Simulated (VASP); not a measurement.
ZrTaO4, 12 atoms in the cell. Symmetry: P2_1, No. 4, monoclinic system. Conventional cell: a = 5.128 Å, b = 5.141 Å, c = 5.351 Å, α = 90.00°, β = 102.11°, γ = 90.00°. Around Zr (site symmetry 1) lie 7 O at 2.09 to 2.25 Å. Ta (site symmetry 1) has 7 O at 2.03 to 2.19 Å as nearest neighbours. O (site symmetry 1) has 1 Ta at 2.03 Å and 2 Zr at 2.09 Å as nearest neighbours. Around O (site symmetry 1) lie 2 Ta at 2.17 to 2.19 Å and 2 Zr at 2.19 to 2.21 Å. Around O (site symmetry 1) lie 2 Ta at 2.04 to 2.05 Å and 1 Zr at 2.15 Å. Around O (site symmetry 1) lie 2 Ta at 2.12 to 2.18 Å and 2 Zr at 2.23 to 2.25 Å. The cell was built by a generator and needn't be a form met in nature.

| Property | Result |
| --- | --- |
| Program | VASP 6.6.1 |
| Task | band structure |
| Functional | PBE |
| Potentials or basis | VASP PAW PBE potentials, release 64 (Zr_sv, Ta_pv, O) |
| Cutoff | 520 eV |
| k mesh | 6 × 6 × 6 |
| Occupations | gaussian, width 0.1 eV |
| Spin | no spin polarisation |
| Further INCAR settings | ALGO = Normal; EDIFF = 1e-07; NBANDS = 59 |

Potentials or basis: VASP PAW PBE potentials, release 64 (Zr_sv, Ta_pv, O).

The run is started by

```bash
$ cat potpaw_PBE.64/Zr_sv/POTCAR potpaw_PBE.64/Ta_pv/POTCAR potpaw_PBE.64/O/POTCAR > POTCAR
$ mpirun -np 4 vasp_std > vasp.out
```

Hardware: 4 MPI ranks on Intel(R) Xeon(R) 6975P-C (Granite Rapids), with other jobs on the host.

**Question.** How long does it take, and how much memory?

**Answer.** It took 4.7 min on 4 MPI ranks on Intel(R) Xeon(R) 6975P-C (Granite Rapids), on a shared host, peak memory 0.86 GiB a rank. Counts: scf iterations 51, k points 80.
